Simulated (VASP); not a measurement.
Computed with r2SCAN meta-GGA, VASP's PBE PAW potentials (set 64) (plane waves; VASP).

A VASP calculation is set up with these files.

### KPOINTS
```
Automatic mesh
0
Gamma
6 6 3
0 0 0
```

### INCAR
```
# general
SYSTEM   =  SnS
PREC     =  Accurate
ENCUT    =  400
LREAL    =  .FALSE.
LASPH    =  .TRUE.

# electronic loop
EDIFF    =  1E-7
NELM     =  100
ALGO     =  Normal
LMAXMIX  =  4
LMIXTAU  =  .TRUE.

# smearing
ISMEAR   =  -5

# functional
METAGGA  =  R2SCAN

# ions
ISIF     =  2

# output
LWAVE    =  .FALSE.
LCHARG   =  .FALSE.
LORBIT   =  11
NEDOS    =  601

# other
LEFG     =  .TRUE.
```

KPOINTS_OPT:
```
k-points along high-symmetry lines
5
Line-mode
Reciprocal
  0.000000   0.000000   0.000000 ! GAMMA
  0.000000   0.000000   0.500000 ! X

  0.000000   0.000000   0.500000 ! X
  0.500000   0.000000   0.500000 ! S

  0.500000   0.000000   0.500000 ! S
  0.500000   0.000000   0.000000 ! Y

  0.500000   0.000000   0.000000 ! Y
  0.000000   0.000000   0.000000 ! GAMMA

  0.000000   0.000000   0.000000 ! GAMMA
  0.000000   0.500000   0.000000 ! Z

  0.000000   0.500000   0.000000 ! Z
  0.000000   0.500000   0.500000 ! U

  0.000000   0.500000   0.500000 ! U
  0.500000   0.500000   0.500000 ! R

  0.500000   0.500000   0.500000 ! R
  0.500000   0.500000   0.000000 ! T

  0.500000   0.500000   0.000000 ! T
  0.000000   0.500000   0.000000 ! Z

  0.000000   0.000000   0.500000 ! X
  0.000000   0.500000   0.500000 ! U

  0.500000   0.000000   0.000000 ! Y
  0.500000   0.500000   0.000000 ! T

  0.500000   0.000000   0.500000 ! S
  0.500000   0.500000   0.500000 ! R
```

File POSCAR:
```
SnS
1
    3.9723412963    -0.0000000000     0.0000000000
   -0.0000000000     4.4980744199     0.0000000000
    0.0000000000     0.0000000000    11.4013031457
Sn S
4 4
Direct
  0.2500000000   0.3729117749   0.6218465843
  0.2500000000   0.1270882251   0.1218465843
  0.7500000000   0.6270882251   0.3781534157
  0.7500000000   0.8729117749   0.8781534157
  0.2500000000   0.0088105724   0.3475564056
  0.2500000000   0.4911894276   0.8475564056
  0.7500000000   0.9911894276   0.6524435944
  0.7500000000   0.5088105724   0.1524435944
```

POTCAR, in this order: Sn_d S (PBE.64 set). Program: vasp_std.

Unless said otherwise, spin-orbit coupling is left out, though it shifts the bands of the heavy elements here.

**Question.** What does the run give for the energy per atom (σ→0), band gap (over mesh and band path)?

**Answer.** 
The energy per atom (σ→0) comes out as -16.860 eV/atom. The band gap (over mesh and band path) comes out as 1.21 eV.

File OSZICAR:
```
...
DAV:  22    -0.134880498160E+03   -0.82902E-05   -0.57200E-06  3280   0.136E-02    0.824E-03
DAV:  23    -0.134880499694E+03   -0.15341E-05   -0.20340E-06  3440   0.682E-03    0.375E-03
DAV:  24    -0.134880501918E+03   -0.22239E-05   -0.11476E-06  2720   0.673E-03    0.235E-03
DAV:  25    -0.134880502025E+03   -0.10746E-06   -0.11103E-07  2104   0.250E-03    0.124E-03
DAV:  26    -0.134880501982E+03    0.42681E-07   -0.58581E-08  1864   0.192E-03
   1 F= -.13488050E+03 E0= -.13488050E+03  d E =0.000000E+00
       N       E                     dE             ncg
       N       E                     dE             ncg
```

The compound is SnS in the sg62 structure. It was relaxed first, which changed the volume by +6 %.
